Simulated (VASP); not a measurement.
VASP input:

INCAR:
```
! general
SYSTEM   =  InAgTe2
PREC     =  Accurate
ENCUT    =  400
LREAL    =  .False.
LASPH    =  .True.

! electronic loop
EDIFF    =  1E-6
NELM     =  100
ALGO     =  Normal
LMAXMIX  =  4
LMIXTAU  =  .True.

! smearing
ISMEAR   =  0
SIGMA    =  0.05

! functional
METAGGA  =  R2SCAN

! ions
IBRION   =  2
NSW      =  60
ISIF     =  3
EDIFFG   =  -0.02

! output
LWAVE    =  .False.
LCHARG   =  .False.
```

**KPOINTS**
```
Automatic mesh
0
Gamma
5 5 5
0 0 0
```

**POSCAR**
```
InAgTe2
1.0
 -3.2191686368   3.2191686368   6.3626841248
  3.2191686368  -3.2191686368   6.3626841248
  3.2191686368   3.2191686368  -6.3626841248
In Ag Te
2 2 4
Cartesian
  0.0000000000   0.0000000000   6.3626841248
  3.2191686368   0.0000000000   3.1813420624
  0.0000000000   0.0000000000   0.0000000000
 -0.0000000000   3.2191686368   3.1813420624
  1.5537047099   1.6095843184   1.5906710312
 -1.6095843184   1.6654639269   4.7720130936
  1.6654639269   1.6095843184   7.9533551560
  4.8287529552   1.5537047099  -1.5906710312
```

POTCAR, in this order: In_d Ag Te (PBE.64 set). Program: vasp_std.

Translate this r2SCAN calculation to the unnamed code.

One equivalent input (not run):
Unnamed-code input:
```yaml
crystal:
  lattice:
    - [-3.2191686, 3.2191686, 6.3626841]
    - [3.2191686, -3.2191686, 6.3626841]
    - [3.2191686, 3.2191686, -6.3626841]
  atoms:
    - { symbol: In, position: [0.5000000, 0.5000000, 0.0000000] }
    - { symbol: In, position: [0.2500000, 0.7500000, 0.5000000] }
    - { symbol: Ag, position: [0.0000000, 0.0000000, 0.0000000] }
    - { symbol: Ag, position: [0.7500000, 0.2500000, 0.5000000] }
    - { symbol: Te, position: [0.3750000, 0.3663208, 0.4913208] }
    - { symbol: Te, position: [0.6336792, 0.1250000, 0.0086792] }
    - { symbol: Te, position: [0.8750000, 0.8836792, 0.5086792] }
    - { symbol: Te, position: [0.1163208, 0.6250000, 0.9913208] }
kpoints:
  mp_grid: { grid: [5, 5, 5] }
hamiltonian:
  xc: r2scan
  pseudopotentials: { kind: paw }
scf:
  occupations: { method: gaussian, width: 0.05 }
  max_iter: 100
relax:
  max_steps: 60
  f_tol: 0.02
  cell: {}
output: { forces: true, stress: true, eigenvalues: true }
```
Limits of the translation: each code has its own PAW files, so the cut-off isn't converted (ENCUT is set for VASP's; basis.ecutwfc is left out, and the unnamed code then takes the one that its files recommend); the unnamed code stops its SCF on the density residual and VASP on the energy change (EDIFF).

The structure comes from a computed database's InAgTe2 entry (I-42d); how it stands against other phases isn't given here. This run relaxes it. Symmetry was kept, so distortions that lower it aren't found. The start is the result of an earlier pass.
